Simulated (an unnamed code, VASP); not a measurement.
# Ga2O3 (partly crystallised Ga2O3) in two plane-wave programs, part 2 of 2

Wanted: the spread between two codes on one cell, functional and k mesh. Of the first pair: The structure shown is the start of the unnamed-code relaxation below; VASP solves that cell, so the two are compared at the walk's first step.

VASP 6.6.1 and the unnamed code.

So far. Step 3 (VASP: single point, PBE, start cell, pair 1): The run ends at a pressure of 6.27 GPa, with forces up to 1.4 eV/Å.

### Step 4. Comparison

Known differences besides the potentials themselves: fixed occupations in the unnamed code, narrow Gaussian smearing in VASP; the cutoff is 420 eV in the unnamed code and 520 eV in VASP (PREC = Accurate, projectors in real space). Total energies have different zeros and are not compared.

Forces on 10 of the 100 atoms, those with the largest forces and the largest differences (eV/Å; atoms numbered as in POSCAR):

| atom | unnamed code x, y, z | VASP x, y, z |
| --- | --- | --- |
| Ga2 | 0.823, 0.292, 0.567 | 0.793, 0.289, 0.545 |
| Ga16 | 0.857, 0.478, -0.584 | 0.855, 0.469, -0.553 |
| Ga37 | -0.362, -0.782, -1.105 | -0.364, -0.774, -1.057 |
| Ga38 | 0.443, 0.004, 0.974 | 0.424, 0.003, 0.956 |
| Ga39 | 1.005, 0.538, -0.225 | 1.013, 0.499, -0.237 |
| Ga40 | -0.481, 0.259, -0.560 | -0.451, 0.245, -0.515 |
| O42 | 0.581, 0.025, 1.140 | 0.556, 0.021, 1.114 |
| O54 | -1.081, 0.223, -0.610 | -1.082, 0.228, -0.606 |
| O63 | 0.317, -0.049, -0.349 | 0.283, -0.016, -0.325 |
| O85 | -0.735, -0.094, -0.126 | -0.691, -0.067, -0.143 |

The forces differ by 17 meV/Å r.m.s., which is 4.4 % of the r.m.s. force of 0.373 eV/Å (both taken over all components).

### Step 5. The unnamed code: relaxation, PBE

This run makes the geometry at which the two programs are then compared. The cell compared in this pair holds 1138.81 Å³, against 1004.09 Å³ for the pair before.

The structure compared here is the end of the unnamed-code relaxation.

This is the run of step 2 again, met here at its other cell.

### Step 6. VASP: single point, PBE, relaxed cell, pair 2

The same cell, functional and mesh now go to VASP, with its own data sets.

INCAR

```
SYSTEM = Ga2O3
PREC = Accurate
ENCUT = 600
EDIFF = 1E-06
NELM = 120
ISMEAR = 0
SIGMA = 0.01
LREAL = Auto
ALGO = Normal
GGA = PE
NBANDS = 512
LORBIT = 11
LWAVE = .FALSE.
LCHARG = .FALSE.
ISIF = 2
LASPH = .TRUE.
GGA_COMPAT = .FALSE.
EFERMI = MIDGAP
NCORE = 2
```

POSCAR

```
Ga2O3
1.0
   10.6971460000      0.2231390000      0.2258990000
    0.2231390000     10.2685580000     -0.3711860000
    0.2258990000     -0.3711860000     10.3907570000
Ga O
40 60
Direct
    0.9145700000      0.7622600000      0.8604500000
    0.4859100000      0.5145800000      0.4787600000
    0.6368200000      0.0718700000      0.5212300000
    0.2051400000      0.6752200000      0.9905000000
    0.0414300000      0.0322700000      0.8774500000
    0.0677900000      0.8489100000      0.1515500000
    0.9685700000      0.4068500000      0.3819000000
    0.8123800000      0.8507700000      0.3090400000
    0.8505900000      0.4937300000      0.8335200000
    0.4006600000      0.2723400000      0.6327700000
    0.3343200000      0.9340900000      0.9579300000
    0.9939000000      0.2340200000      0.6281000000
    0.6242200000      0.9309000000      0.7695700000
    0.3436500000      0.2021300000      0.3708000000
    0.2616700000      0.9074300000      0.4032800000
    0.4803500000      0.2000600000      0.9333900000
    0.2333700000      0.2164400000      0.0890500000
    0.7157400000      0.5420600000      0.3008200000
    0.0816400000      0.3148300000      0.8930000000
    0.7516000000      0.2011400000      0.8028400000
    0.9257600000      0.5643300000      0.1178600000
    0.4874600000      0.6841500000      0.7751100000
    0.7993800000      0.0020200000      0.0242200000
    0.6609600000      0.7405800000      0.0229700000
    0.4457600000      0.6597100000      0.1944800000
    0.1536800000      0.7950600000      0.7083800000
    0.3312100000      0.4492000000      0.8674000000
    0.5469600000      0.9346600000      0.2568200000
    0.1274700000      0.4840300000      0.6438200000
    0.9150300000      0.2634000000      0.1271500000
[... 64 atom lines left out ...]
    0.0642400000      0.6668800000      0.1073900000
    0.7167400000      0.8929300000      0.1495800000
    0.2308300000      0.8465200000      0.0677000000
    0.8715000000      0.1087800000      0.8951100000
    0.5913600000      0.6171900000      0.9023600000
    0.9984100000      0.2445600000      0.2859500000
```

KPOINTS

```
Automatic mesh
0
Gamma
1 1 1
0 0 0
```

The projector-augmented-wave data sets are Ga_d and O (PBE family, release 64).

Launch:

```bash
$ mpirun -np 8 vasp_gam
```

Numbers of over 12 decimals in the logs are rounded to 6 here.

The log of the run:

```text
[... set-up lines as in an earlier step ...]
 entering main loop
       N       E                     dE             d eps       ncg     rms          rms(c)
DAV:   1     0.278126091618E+05    0.27813E+05   -0.33067E+05  1032   0.392E+03
DAV:   2     0.663293085167E+04   -0.21180E+05   -0.20165E+05  1024   0.116E+03
DAV:   3     0.390844284110E+03   -0.62421E+04   -0.59010E+04  1280   0.419E+02
DAV:   4    -0.569761888038E+03   -0.96061E+03   -0.93285E+03  1128   0.166E+02
[...]
DAV:  19    -0.585174878534E+03    0.18697E-05   -0.44672E-05  1488   0.458E-02    0.115E-02
DAV:  20    -0.585174877171E+03    0.13632E-05   -0.22856E-05  1616   0.300E-02    0.416E-03
DAV:  21    -0.585174877715E+03   -0.54392E-06   -0.88735E-06  1072   0.224E-02
   1 F= -.58517488E+03 E0= -.58517488E+03  d E =0.000000E+00
```

Hardware: 8 MPI ranks of AMD EPYC 7R43 (Zen 3), shared host.

Parts of OUTCAR (step 6):

```text
  FREE ENERGIE OF THE ION-ELECTRON SYSTEM (eV)
  ---------------------------------------------------
  free  energy   TOTEN  =      -585.1748777147 eV

  energy  without entropy=     -585.1748777147  energy(sigma->0) =     -585.17487771
```

The run ends at a pressure of 0.36 GPa, with forces up to 0.066 eV/Å.

### Step 7. Comparison

What differs besides the data sets and the points named for the pairs above, as far as they apply: the cutoff is 420 eV in the unnamed code and 600 eV in VASP (PREC = Accurate, projectors in real space). Total energies have different zeros and are not compared.

Both answers:

| quantity | unnamed code | VASP | difference |
| --- | --- | --- | --- |
| pressure (GPa) | -0.02 | 0.36 | -0.38 |
| gap on the k mesh (eV) | 1.313 | 1.293 | +0.019 |

The largest component of a force difference here is 53 meV/Å. A gap on the mesh is an upper bound, since the band edges may lie between its points.

### Step 8. What came out

```json
{"r.m.s. force difference (single point, PBE, start cell, pair 1)": "4.4 % of the r.m.s. force", "r.m.s. force difference (single point, PBE, relaxed cell, pair 2)": "16 meV/Å"}
```

**Reading.** The r.m.s. force difference is 4.4 % of the r.m.s. force (single point, PBE, start cell, pair 1), beyond the 3 % picked in this series as the mark of a large difference. What causes the difference of the single point, PBE, start cell, pair 1 pair stays open here. What causes the difference of the single point, PBE, relaxed cell, pair 2 pair stays open here. Such differences can come from data sets, numerical settings and the points named under the comparisons, not from the functional's error against experiment.

[Lines on the potential files, build, host, timing and source positions are cut from VASP's logs without a mark.]

[Logs are printed without paths, hosts, clocks, repeated set-up lines and the standing remarks that a program may print on its own settings, such as how far it seeks lower states.]

[Hosts, paths, dates, database ids (printed as entryN), source tags and the programs' standing remarks are cut or masked in the printed files.]

[VASP runs that did not converge can be left out without a line of their own.]
